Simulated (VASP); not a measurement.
# InSbO2 (C2/c) in VASP: further runs

The runs below take InSbO2 through relaxation of cell and atoms, with PBE.

All numbers are computed with VASP 6.6.1; they aren't measurements. Logs are shortened: lines on timing, memory, paths and dates and some standing lists are left out, and cuts for length are marked.

## 1. The crystal as given

Symmetry: C2/c, No. 15, monoclinic system. The conventional cell has a = 7.600 Å, b = 7.800 Å, c = 5.700 Å, α = 90.00°, β = 123.60°, γ = 90.00°. In (site symmetry 2) has 6 O at 2.67 to 2.98 Å as nearest neighbours. Sb (site symmetry 2) has 4 O at 2.01 to 2.21 Å as nearest neighbours. O (site symmetry 1) has 2 Sb at 2.01 to 2.21 Å as nearest neighbours.

The cell was built by a generator and needn't be a form met in nature.

## 2. Relaxation of cell and atoms, PBE

Input file INCAR:

```
ALGO = Fast
EDIFF = 1E-4
EDIFFG = -0.08
ENCUT = 520
GGA = PE
IBRION = 2
ISIF = 3
ISMEAR = 0
KPAR = 2
LASPH = True
LCHARG = False
LREAL = False
LWAVE = False
NELM = 60
NSW = 24
PREC = Normal
SIGMA = 0.15
```

Input file KPOINTS:

```
k-points
0
Gamma
  3 3 3
```

Input file POSCAR:

```
InSbO2
1.0
    3.8000000000     -3.9000000000      0.0000000000
    3.8000000000      3.9000000000      0.0000000000
   -3.1543318300      0.0000000000      4.7476510700
In Sb O
2 2 4
Direct
    0.5900000000      0.4100000000      0.2500000000
    0.4100000000      0.5900000000      0.7500000000
    0.9000000000      0.1000000000      0.7500000000
    0.1000000000      0.9000000000      0.2500000000
    0.2520000000      0.0980000000      0.7130000000
    0.9020000000      0.7480000000      0.7870000000
    0.0980000000      0.2520000000      0.2130000000
    0.7480000000      0.9020000000      0.2870000000
```

Potentials or basis: VASP PAW PBE potentials, release 64 (In_d, Sb, O).

Command:

```console
$ cat potpaw_PBE.64/In_d/POTCAR potpaw_PBE.64/Sb/POTCAR potpaw_PBE.64/O/POTCAR > POTCAR
$ mpirun -np 2 vasp_std > vasp.out
```

OUTCAR:

```text
EDIFF = 1E-4
   EDIFFG = -0.08
   ENCUT = 520
   GGA = PE
   IBRION = 2
   ISIF = 3
   ISMEAR = 0
   LASPH = True
   LREAL = False
   NELM = 60
   NSW = 24
   PREC = Normal

 ion  position               nearest neighbor table
   1  0.590  0.410  0.250-   6 2.67   5 2.67   8 2.70   7 2.70   7 2.98   8 2.98   2 3.18   2 3.18
                             3 3.57   3 3.57   3 3.74   3 3.74   4 3.80   4 3.80   4 3.82
   2  0.410  0.590  0.750-   8 2.67   7 2.67   6 2.70   5 2.70   5 2.98   6 2.98   1 3.18   1 3.18
                             4 3.57   4 3.57   4 3.74   4 3.74   3 3.80   3 3.80   3 3.82
   3  0.900  0.100  0.750-   5 2.01   6 2.01   7 2.21   8 2.21   4 3.25   4 3.25   1 3.57   1 3.57
                             1 3.74   1 3.74   2 3.80   2 3.80   2 3.82
   4  0.100  0.900  0.250-   7 2.01   8 2.01   5 2.21   6 2.21   3 3.25   3 3.25   2 3.57   2 3.57
                             2 3.74   2 3.74   1 3.80   1 3.80   1 3.82
   5  0.252  0.098  0.713-   3 2.01   4 2.21   1 2.67   2 2.70   2 2.98
   6  0.902  0.748  0.787-   3 2.01   4 2.21   1 2.67   2 2.70   2 2.98
   7  0.098  0.252  0.213-   4 2.01   3 2.21   2 2.67   1 2.70   1 2.98
   8  0.748  0.902  0.287-   4 2.01   3 2.21   2 2.67   1 2.70   1 2.98

  LATTYP: Found a base centered monoclinic cell.
 ALAT       =     7.6000000000
 B/A-ratio  =     1.0263157895
 C/A-ratio  =     0.7499999997
 COS(beta)  =    -0.5533915493

  Lattice vectors:

 A1 = (   3.8000000000,  -3.9000000000,   0.0000000000)
 A2 = (   3.8000000000,   3.9000000000,   0.0000000000)
 A3 = (  -3.1543318300,   0.0000000000,   4.7476510700)

Analysis of symmetry for initial positions (statically):
=====================================================================
 Subroutine PRICEL returns:
 Original cell was already a primitive cell.

 Routine SETGRP: Setting up the symmetry group for a
 base centered monoclinic supercell.

 Subroutine GETGRP returns: Found  4 space group operations
 (whereof  2 operations were pure point group operations)
 out of a pool of  4 trial point group operations.

The static configuration has the point symmetry S_2 .
 The point group associated with its full space group is C_2h.

Analysis of symmetry for dynamics (positions and initial velocities):
=====================================================================
 Subroutine PRICEL returns:
 Original cell was already a primitive cell.

 Routine SETGRP: Setting up the symmetry group for a
 base centered monoclinic supercell.

 Subroutine GETGRP returns: Found  4 space group operations
 (whereof  2 operations were pure point group operations)
 out of a pool of  4 trial point group operations.

The dynamic configuration has the point symmetry S_2 .
 The point group associated with its full space group is C_2h.

 Subroutine INISYM returns: Found  4 space group operations
 (whereof  2 operations are pure point group operations),
 and found     1 'primitive' translations

----------------------------------------------------------------------------------------

                                     Primitive cell

[... 97 lines left out ...]
   PSTRESS=    0.0 pullay stress
   NELECT =      60.0000    total number of electrons
   NUPDOWN=      -1.0000    fix difference up-down
   EMIN   =  10.00;   EMAX   =-10.00  energy-range for DOS
   EFERMI =   0.00;   METHOD = LEGACY
   ISMEAR =     0;   SIGMA  =   0.15  broadening in eV -4-tet -1-fermi 0-gaus
   EFERMI_NEDOS =   21; number of points for ismear=-14 and -15
   IALGO  =     68    algorithm
   IMIX   =      4    mixing-type and parameters
     AMIX     =   0.40;   BMIX     =  1.00
     AMIX_MAG =   1.60;   BMIX_MAG =  1.00
  volume/ion in A,a.u.               =      17.59       118.70
  Fermi-wavevector in a.u.,A,eV,Ry     =   1.232176  2.328476 20.657166  1.518259
  Thomas-Fermi vector in A             =   2.366957
   LORBIT       =      0    0 simple, 1 ext, 2 COOP (PROOUT), +10 PAW based schemes
   GGA     = PE    functional components
   LHFCALC =     F    Hartree Fock is set to
   AEXX    =    0.0000 exact exchange contribution
   IVDW    =     0    specifies the selected vdW correction
   LEPSILON=     F    determine dielectric tensor
   LRPA    =     F    only Hartree local field effects (RPA)
 conjugate gradient relaxation of ions
 non-spin polarized calculation
 RMM-DIIS sequential band-by-band and
 Gauss-broadening in eV      SIGMA  =   0.15
  energy-cutoff  :      520.00
  volume of cell :      140.72
 maximum number of plane-waves:      3807
   NGX = 21   NGY = 21   NGZ = 21

--------------------------------------- Ionic step        1  -------------------------------------------

 number of electron      59.9999956 magnetization

 Free energy of the ion-electron system (eV)
  ---------------------------------------------------
  ext. energy  EPLUGINS =         0.00000000
  ---------------------------------------------------
  free energy    TOTEN  =       -40.52856978 eV

  energy without entropy =      -40.52721724  energy(sigma->0) =      -40.52789351

 E-fermi :   6.7938     XC(G=0): -10.0977

 val. band max:        6.5665858543   @ k =  -0.3333  -0.3333   0.3333
 cond. band min:       7.0183952342   @ k =  -0.3333   0.3333   0.0000
 fundamental gap:      0.4518093800
 Fermi energy:         6.7937738001

 k-point     1 :       0.0000    0.0000    0.0000
  band No.  band energies     occupation
      1     -13.4086      2.00000
      2     -12.0644      2.00000
      3     -11.8126      2.00000
      4     -11.7376      2.00000
      5      -7.4651      2.00000
      6      -7.4445      2.00000
[... 498 lines left out ...]
  FREE ENERGIE OF THE ION-ELECTRON SYSTEM (eV)
  ---------------------------------------------------
  free  energy   TOTEN  =       -40.7833220877 eV

  energy  without entropy=      -40.7830871075  energy(sigma->0) =      -40.78320460

[... ionic steps 4 to 17 ...]

--------------------------------------- Ionic step       18  -------------------------------------------

 number of electron      59.9999946 magnetization

------------------------ aborting loop because EDIFF is reached ----------------------------------------
[... 79 lines left out ...]
--------------------------------------- Ionic step       20  -------------------------------------------

 number of electron      59.9999951 magnetization

 Free energy of the ion-electron system (eV)
  ---------------------------------------------------
  ext. energy  EPLUGINS =         0.00000000
  ---------------------------------------------------
  free energy    TOTEN  =       -41.12682110 eV

  energy without entropy =      -41.12682109  energy(sigma->0) =      -41.12682109

 E-fermi :   5.4484     XC(G=0):  -9.5828

 val. band max:        4.8726959352   @ k =  -0.3333   0.3333   0.0000
 cond. band min:       6.0139650977   @ k =  -0.3333   0.3333   0.0000
 fundamental gap:      1.1412691625
 Fermi energy:         5.4484480043

 k-point     1 :       0.0000    0.0000    0.0000
  band No.  band energies     occupation
      1     -14.0828      2.00000
      2     -12.7848      2.00000
      3     -12.5974      2.00000
      4     -12.3160      2.00000
      5      -8.7188      2.00000
      6      -8.6705      2.00000
[... 414 lines left out ...]
  FREE ENERGIE OF THE ION-ELECTRON SYSTEM (eV)
  ---------------------------------------------------
  free  energy   TOTEN  =       -41.1268210961 eV

  energy  without entropy=      -41.1268210876  energy(sigma->0) =      -41.12682109

 reached required accuracy - stopping structural energy minimisation
```

OSZICAR:

```text
N       E                     dE             d eps       ncg     rms          rms(c)
DAV:   1     0.699509200472E+03    0.69951E+03   -0.27238E+04   720   0.187E+03
DAV:   2     0.719989563079E+02   -0.62751E+03   -0.60946E+03   804   0.483E+02
DAV:   3    -0.405392057109E+02   -0.11254E+03   -0.10904E+03   912   0.204E+02
[... 157 lines left out ...]
RMM:   2    -0.411335044902E+02    0.17446E-01   -0.58491E-02   814   0.218E+00    0.519E-01
RMM:   3    -0.411271641815E+02    0.63403E-02   -0.22426E-02   915   0.112E+00    0.177E-01
RMM:   4    -0.411267724298E+02    0.39175E-03   -0.69356E-03   889   0.556E-01    0.911E-02
RMM:   5    -0.411268057069E+02   -0.33277E-04   -0.13281E-03   794   0.234E-01    0.841E-02
RMM:   6    -0.411268210961E+02   -0.15389E-04   -0.25597E-04   463   0.112E-01
  20 F= -.41126821E+02 E0= -.41126821E+02  d E =-.512975E-02
```

Wall time 3.9 min (2 MPI ranks of Intel Xeon Platinum 8259CL at 2.50GHz (Skylake/Cascade Lake), shared host); peak memory 0.19 GiB.

Results:

```
Free energy                            : -41.1268 eV
Relaxed volume                         : 19.41 Å³/atom
Relaxed cell                           : a = 5.757 Å, b = 5.757 Å, c = 5.663 Å, α = 114.09°, β = 114.09°, γ = 86.27°
Space group after relaxing (to 0.05 Å) : C2/c (No. 15)
Energy gained by relaxing              : 74.8 meV/atom
Ionic steps                            : 20
Pressure after relaxing                : 0.1 GPa
Largest force after relaxing           : 0.070 eV/Å
Band gap on the k mesh                 : 1.14 eV, direct
```

Forces in eV/Å, atoms in the order of the input:
```
In   0.000  0.005  0.000
In   0.000 -0.005  0.000
Sb   0.000  0.013  0.000
Sb   0.000 -0.013  0.000
O   -0.053  0.039 -0.023
O    0.053  0.039  0.023
O   -0.053 -0.039 -0.023
O    0.053 -0.039  0.023
```

Stress tensor (GPa, compression positive):
```
-0.26  0.00 -0.16
 0.00  0.57  0.00
-0.16  0.00 -0.10
```

Step by step:
| step | energy change (eV) | largest force (eV/Å) | pressure (GPa) | volume (Å³) |
| --- | --- | --- | --- | --- |
| 1 | 0.0000 | 0.5970 | 6.56 | 140.72 |
| 2 | -0.2078 | 1.4418 | -3.61 | 155.85 |
| 3 | -0.2548 | 0.8604 | -0.81 | 150.92 |
| 4 | -0.4296 | 0.3049 | -0.04 | 154.10 |
| 5 | -0.4453 | 0.3874 | 0.23 | 155.10 |
| 6 | -0.4461 | 0.4993 | 0.32 | 155.41 |
| 7 | -0.5058 | 0.1973 | -0.84 | 157.70 |
| 8 | -0.5143 | 0.2622 | -1.32 | 158.63 |
| 9 | -0.5409 | 0.5038 | 0.71 | 155.79 |
| 10 | -0.5413 | 0.4525 | 0.44 | 156.15 |
| 11 | -0.5618 | 0.2259 | 0.12 | 155.51 |
| 12 | -0.5628 | 0.2367 | 0.01 | 155.41 |
| 13 | -0.5630 | 0.2621 | -0.23 | 155.22 |
| 14 | -0.5742 | 0.1857 | 0.29 | 154.11 |
| 15 | -0.5747 | 0.1931 | 0.41 | 153.85 |
| 16 | -0.5824 | 0.2574 | -0.26 | 154.68 |
| 17 | -0.5825 | 0.2722 | -0.26 | 154.74 |
| 18 | -0.5895 | 0.1143 | -0.15 | 154.74 |
| 19 | -0.5931 | 0.0990 | 0.21 | 154.73 |
| 20 | -0.5983 | 0.0695 | 0.07 | 155.25 |

Final structure:
```
In Sb O
1.0
     4.19925   -3.93620    0.12633
     4.19925    3.93620    0.12633
    -3.30803    0.00000    4.59681
In Sb O
2 2 4
Direct
  0.60996 0.39004 0.25000
  0.39004 0.60996 0.75000
  0.89495 0.10505 0.75000
  0.10505 0.89495 0.25000
  0.22724 0.11459 0.71508
  0.88541 0.77276 0.78492
  0.11459 0.22724 0.21508
  0.77276 0.88541 0.28492
```

Levels at points of the mesh, in eV from the valence-band top:
```csv
k point,band 28,band 29,band 30,band 31,band 32,band 33
"(0.00, 0.00, 0.00)",-0.93,-0.69,-0.53,2.44,3.49,3.92
```

Caveat: the k mesh is coarse (spacing up to 0.44 Å⁻¹), so the values aren't converged; spin-orbit coupling is left out, which moves the levels of the heavy elements; an odd mesh through Γ misses points on the zone boundary, where band edges often lie; the relaxation stopped at a loose force limit of 0.08 eV/Å, so its end isn't a converged minimum.

(Continued in part 2 of 2.)
